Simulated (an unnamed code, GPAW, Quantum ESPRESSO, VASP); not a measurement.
**NaF (Fm-3m, 2 atoms in the cell) computed with different codes at matched settings**

Self-consistent single point, at a second geometry (lattice scaled by 0.98). First geometry:

```
CELL_PARAMETERS angstrom
      0.00000     2.31500     2.31500
      2.31500     0.00000     2.31500
      2.31500     2.31500     0.00000
ATOMIC_POSITIONS crystal
  Na 0.00000 0.00000 0.00000
  F  0.50000 0.50000 0.50000
```

Shared settings, as the unnamed code writes them: kpoints.mp_grid.grid = 6 6 6; scf.occupations.method = fermi_dirac; scf.occupations.width = 0.05 eV. Potentials and cutoffs stand in the table.

| code | model | ΔF from the first geometry (meV/atom) | gap on the mesh (eV) | cutoff |
|---|---|---|---|---|
| unnamed code | PBE, default PAW files | 18.5 | 6.672 | 420 eV |
| VASP | PBE, VASP's PBE PAW potentials (set 64) | – | 6.672 | 400 eV |
| GPAW | PBE, GPAW PAW datasets PBE (gpaw-data 1.0.1) | 19.0 | 6.690 | 900 eV |
| Quantum ESPRESSO | PBE, PseudoDojo standard norm-conserving (PBE) pseudopotentials | 18.2 | 6.699 | 90 Ry |

A dash marks a value that a program does not give, or that is left out as unsure.

Gaps are read on the mesh.

The spread over the programs that give each value: ΔF from the first geometry within 0.8 meV/atom; gap on the mesh within 0.027 eV.

The starting cell has typed, rounded lattice constants, without a prior relaxation at this level. For this run, on top of that: lattice scaled by 0.98.

Left out of this page: ABINIT, CP2K, FLEUR and SIESTA (not drawn, or without a comparable value).

Keys are those of the unnamed code.
